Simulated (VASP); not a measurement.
# MgS (Fm-3m) in VASP: notebook

One crystal, MgS, is run at these levels: LDA; tasks: single point, relaxation of cell and atoms.

All numbers are computed with VASP 6.6.1; they aren't measurements. Logs are shortened: lines on timing, memory, paths and dates and some standing lists are left out, and cuts for length are marked.

**1. The structure**

The structure is cubic, space group Fm-3m (No. 225). Conventional cell: a = 5.129 Å, b = 5.129 Å, c = 5.129 Å, α = 90.00°, β = 90.00°, γ = 90.00°. Mg (site symmetry m-3m) is surrounded by 6 S at 2.56 Å. S (site symmetry m-3m) has 6 Mg at 2.56 Å as nearest neighbours.

The cell was built by a generator and needn't be a form met in nature.

**2. Single point, LDA**

Input file INCAR:

```
PREC = Accurate
ENCUT = 520
EDIFF = 1E-6
ISMEAR = 0
SIGMA = 0.01
LREAL = F
LASPH = T
NELM = 60
ALGO = Normal
ISIF = 2
LWAVE = F
LCHARG = T
GGA = CA
LELF = T
LVHAR = T
NBANDS = 11
```

Input file KPOINTS:

```
regular mesh
0
Gamma
  9 9 9
```

Input file POSCAR:

```
MgS
1.0
    0.0000000000      2.5643640937      2.5643640937
    2.5643640937      0.0000000000      2.5643640937
    2.5643640937      2.5643640937      0.0000000000
Mg S
1 1
Direct
    0.0000000000      0.0000000000      0.0000000000
    0.5000000000      0.5000000000      0.5000000000
```

Potentials or basis: VASP PAW LDA potentials, release 64 (Mg, S).

The run is started by

```console
$ cat potpaw_LDA.64/Mg/POTCAR potpaw_LDA.64/S/POTCAR > POTCAR
$ mpirun -np 1 vasp_std > vasp.out
```

OUTCAR:

```text
PREC = Accurate
   ENCUT = 520
   EDIFF = 1E-6
   ISMEAR = 0
   LREAL = F
   LASPH = T
   NELM = 60
   ISIF = 2
   GGA = CA

 ion  position               nearest neighbor table
   1  0.000  0.000  0.000-   2 2.56   2 2.56   2 2.56   2 2.56   2 2.56   2 2.56
   2  0.500  0.500  0.500-   1 2.56   1 2.56   1 2.56   1 2.56   1 2.56   1 2.56

  LATTYP: Found a face centered cubic cell.
 ALAT       =     5.1287281874

  Lattice vectors:

 A1 = (   0.0000000000,   2.5643640937,   2.5643640937)
 A2 = (   2.5643640937,   0.0000000000,   2.5643640937)
 A3 = (   2.5643640937,   2.5643640937,   0.0000000000)

Analysis of symmetry for initial positions (statically):
=====================================================================
 Subroutine PRICEL returns:
 Original cell was already a primitive cell.

 Routine SETGRP: Setting up the symmetry group for a
 face centered cubic supercell.

 Subroutine GETGRP returns: Found 48 space group operations
 (whereof 48 operations were pure point group operations)
 out of a pool of 48 trial point group operations.

The static configuration has the point symmetry O_h .

Analysis of symmetry for dynamics (positions and initial velocities):
=====================================================================
 Subroutine PRICEL returns:
 Original cell was already a primitive cell.

 Routine SETGRP: Setting up the symmetry group for a
 face centered cubic supercell.

 Subroutine GETGRP returns: Found 48 space group operations
 (whereof 48 operations were pure point group operations)
 out of a pool of 48 trial point group operations.

The dynamic configuration has the point symmetry O_h .

 Subroutine INISYM returns: Found 48 space group operations
 (whereof 48 operations are pure point group operations),
 and found     1 'primitive' translations

----------------------------------------------------------------------------------------

                                     Primitive cell

  volume of cell :      33.7263

  direct lattice vectors                    reciprocal lattice vectors
     0.000000000  2.564364094  2.564364094    -0.194980113  0.194980113  0.194980113
     2.564364094  0.000000000  2.564364094     0.194980113 -0.194980113  0.194980113
     2.564364094  2.564364094  0.000000000     0.194980113  0.194980113 -0.194980113

  length of vectors
     3.626558480  3.626558480  3.626558480     0.337715462  0.337715462  0.337715462

  position of ions in fractional coordinates (direct lattice)
     0.000000000  0.000000000  0.000000000
     0.500000000  0.500000000  0.500000000
[... 87 lines left out ...]
   PSTRESS=    0.0 pullay stress
   NELECT =       8.0000    total number of electrons
   NUPDOWN=      -1.0000    fix difference up-down
   EMIN   =  10.00;   EMAX   =-10.00  energy-range for DOS
   EFERMI =   0.00;   METHOD = LEGACY
   ISMEAR =     0;   SIGMA  =   0.01  broadening in eV -4-tet -1-fermi 0-gaus
   EFERMI_NEDOS =   21; number of points for ismear=-14 and -15
   IALGO  =     38    algorithm
   IMIX   =      4    mixing-type and parameters
     AMIX     =   0.40;   BMIX     =  1.00
     AMIX_MAG =   1.60;   BMIX_MAG =  1.00
  volume/ion in A,a.u.               =      16.86       113.80
  Fermi-wavevector in a.u.,A,eV,Ry     =   1.013402  1.915052 13.972964  1.026984
  Thomas-Fermi vector in A             =   2.146569
   LORBIT       =      0    0 simple, 1 ext, 2 COOP (PROOUT), +10 PAW based schemes
   GGA     = CA    functional components
   LHFCALC =     F    Hartree Fock is set to
   AEXX    =    0.0000 exact exchange contribution
   IVDW    =     0    specifies the selected vdW correction
   LEPSILON=     F    determine dielectric tensor
   LRPA    =     F    only Hartree local field effects (RPA)
 non-spin polarized calculation
 Gauss-broadening in eV      SIGMA  =   0.01
  energy-cutoff  :      520.00
  volume of cell :       33.73
 maximum number of plane-waves:       922
   NGX = 13   NGY = 13   NGZ = 13

 number of electron       7.9999998 magnetization

 Free energy of the ion-electron system (eV)
  ---------------------------------------------------
  ext. energy  EPLUGINS =         0.00000000
  ---------------------------------------------------
  free energy    TOTEN  =        -9.59227373 eV

  energy without entropy =       -9.59227373  energy(sigma->0) =       -9.59227373

 E-fermi :   4.0876     XC(G=0): -10.1672

 val. band max:        3.9795679864   @ k =   0.0000   0.0000   0.0000
 cond. band min:       6.7621462615   @ k =   0.4444   0.4444   0.0000
 fundamental gap:      2.7825782750
 Fermi energy:         4.0875704428

 k-point     1 :       0.0000    0.0000    0.0000
  band No.  band energies     occupation
      1      -8.9163      2.00000
      2       3.9796      2.00000
      3       3.9796      2.00000
      4       3.9796      2.00000
      5       7.8207      0.00000
      6      11.7858      0.00000
      7      11.7858      0.00000
      8      11.7858      0.00000
      9      14.2896      0.00000
     10      14.2896      0.00000
     11      16.4339      0.00000
[... 309 lines left out ...]
 k-point    24 :       0.4444    0.4444    0.0000
  band No.  band energies     occupation
      1      -7.1292      2.00000
      2      -0.3982      2.00000
      3       2.2122      2.00000
      4       2.2122      2.00000
      5       6.7621      0.00000
      6       8.1590      0.00000
      7      15.8388      0.00000
      8      16.7355      0.00000
      9      17.1309      0.00000
     10      17.1309      0.00000
     11      20.4579      0.00000

 [... further k-points ...]

------------------------ aborting loop because EDIFF is reached ----------------------------------------

  FORCE on cell =-STRESS in cart. coord.  units (eV):
  Direction    XX          YY          ZZ          XY          YZ          ZX
  --------------------------------------------------------------------------------------
  -------------------------------------------------------------------------------------
  Total       -0.1213158     -0.1213158     -0.1213158      0.0000000     -0.0000000      0.0000000
  in kB       -5.7631369     -5.7631369     -5.7631369      0.0000000     -0.0000000      0.0000000
  external PRESSURE =      -5.7631369 kB  Pullay stress =       0.0000000 kB

 VOLUME and BASIS-vectors are now :
 -----------------------------------------------------------------------------
  energy-cutoff  :      520.00
  volume of cell :       33.73
      direct lattice vectors                 reciprocal lattice vectors
     0.000000000  2.564364094  2.564364094    -0.194980113  0.194980113  0.194980113
     2.564364094  0.000000000  2.564364094     0.194980113 -0.194980113  0.194980113
     2.564364094  2.564364094  0.000000000     0.194980113  0.194980113 -0.194980113

 POSITION                                       TOTAL-FORCE (eV/Angst)
 -----------------------------------------------------------------------------------
      0.00000      0.00000      0.00000         0.000000      0.000000     -0.000000
      2.56436      2.56436      2.56436        -0.000000     -0.000000      0.000000
 -----------------------------------------------------------------------------------
    total drift:                                0.000000      0.000000      0.000000

  FREE ENERGIE OF THE ION-ELECTRON SYSTEM (eV)
  ---------------------------------------------------
  free  energy   TOTEN  =        -9.5922737340 eV

  energy  without entropy=       -9.5922737340  energy(sigma->0) =       -9.59227373
```

OSZICAR:

```text
N       E                     dE             d eps       ncg     rms          rms(c)
DAV:   1     0.196340274450E+02    0.19634E+02   -0.35752E+03   794   0.589E+02
DAV:   2    -0.869064630974E+01   -0.28325E+02   -0.27007E+02   985   0.990E+01
DAV:   3    -0.100080333584E+02   -0.13174E+01   -0.13146E+01   943   0.224E+01
DAV:   4    -0.100159939600E+02   -0.79606E-02   -0.79599E-02   880   0.210E+00
DAV:   5    -0.100160625571E+02   -0.68597E-04   -0.68596E-04   995   0.196E-01    0.461E+00
DAV:   6    -0.964581639433E+01    0.37025E+00   -0.79072E-01   878   0.347E+00    0.356E+00
DAV:   7    -0.959731477592E+01    0.48502E-01   -0.19042E-01   935   0.182E+00    0.218E+00
DAV:   8    -0.959260755468E+01    0.47072E-02   -0.11186E-02   839   0.583E-01    0.826E-01
DAV:   9    -0.959230140038E+01    0.30615E-03   -0.56554E-04   890   0.124E-01    0.361E-01
DAV:  10    -0.959228055575E+01    0.20845E-04   -0.47853E-05   930   0.338E-02    0.157E-01
DAV:  11    -0.959227367829E+01    0.68775E-05   -0.33252E-05   890   0.247E-02    0.164E-02
DAV:  12    -0.959227373404E+01   -0.55753E-07   -0.38884E-07   493   0.440E-03
   1 F= -.95922737E+01 E0= -.95922737E+01  d E =-.509639E-55
```

stdout:

```text
POSCAR found type information on POSCAR MgS
 POSCAR found :  2 types and       2 ions
 scaLAPACK will be used
 LDA part: xc-table for (Slater(with rela. corr.)+CA(PZ))
 , standard interpolation
 POSCAR, INCAR and KPOINTS ok, starting setup
 FFT: planning ... GRIDC
 FFT: planning ... GRID_SOFT
 FFT: planning ... GRID
 WAVECAR not read
 entering main loop
```

Run time: 22 s. Hardware: 1 thread of AMD EPYC 7R43 (Zen 3), shared host; peak memory 0.1 GiB.

What came out:

```yaml
Free_energy: -9.5923 eV
Pressure: -0.6 GPa
Band_gap_on_the_k_mesh: 2.78 eV, indirect (least direct gap 3.84 eV)
```

Caveat: an odd mesh through Γ misses points on the zone boundary, where band edges often lie. As with any semilocal functional, this LDA gap is likely too small.

**3. Relaxation of cell and atoms, LDA**

This run uses another cell than the first one, of 17.39 Å³/atom, 1.031 times its volume.

Input file INCAR:

```
  ALGO = Normal
  EDIFF = 1E-6
  EDIFFG = -0.005
  ENCUT = 600
  IBRION = 2
  ISIF = 3
  ISMEAR = 0
  LASPH = T
  LCHARG = F
  LREAL = F
  LWAVE = F
  NELM = 60
  NSW = 80
  PREC = Accurate
  SIGMA = 0.01
```

Input file KPOINTS:

```
k-points
0
Gamma
  9 9 9
```

Input file POSCAR:

```
MgS
1.0
    0.0000000000      2.5909902000      2.5909902000
    2.5909902000      0.0000000000      2.5909902000
    2.5909902000      2.5909902000      0.0000000000
Mg S
1 1
Direct
    0.0000000000      0.0000000000      0.0000000000
    0.5000000000      0.5000000000      0.5000000000
```

Potentials or basis: VASP PAW LDA potentials, release 64 (Mg, S).

The run is started by

```console
$ cat potpaw_LDA.64/Mg/POTCAR potpaw_LDA.64/S/POTCAR > POTCAR
$ mpirun -np 1 vasp_std > vasp.out
```

It took 35 s on 1 thread of AMD EPYC 7R43 (Zen 3), shared host; peak memory 0.13 GiB.

The run converged. Its results:

| Item | Value |
| --- | --- |
| Free energy | -9.5931 eV |
| Relaxed volume | 16.76 Å³/atom |
| Relaxed cell | a = 3.619 Å, b = 3.619 Å, c = 3.619 Å, α = 60.00°, β = 60.00°, γ = 60.00° |
| Space group after relaxing (to 0.05 Å) | Fm-3m (No. 225) |
| Energy gained by relaxing | 6.1 meV/atom |
| Ionic steps | 3 |
| Pressure after relaxing | 0.0 GPa |
| Band gap on the k mesh | 2.80 eV, indirect (least direct gap 3.89 eV) |

Step by step:
| step | energy change (eV) | largest force (eV/Å) | pressure (GPa) | volume (Å³) |
| --- | --- | --- | --- | --- |
| 1 | 0.0000 | 0.0000 | -2.96 | 34.79 |
| 2 | -0.0113 | 0.0000 | 0.83 | 33.20 |
| 3 | -0.0121 | 0.0000 | 0.00 | 33.51 |

Final structure:
```
CELL_PARAMETERS angstrom
0.00000 2.55892 2.55892
2.55892 0.00000 2.55892
2.55892 2.55892 0.00000
ATOMIC_POSITIONS crystal
Mg 0.00000 0.00000 0.00000
S 0.50000 0.50000 0.50000
```

Levels at points of the mesh, in eV from the valence-band top:
```tsv
k point	band 1	band 2	band 3	band 4	band 5	band 6	band 7	band 8
(0.00, 0.00, 0.00)	-12.93	0.00	0.00	0.00	3.89	7.80	7.80	7.80
```

Caveat: an odd mesh through Γ misses points on the zone boundary, where band edges often lie.
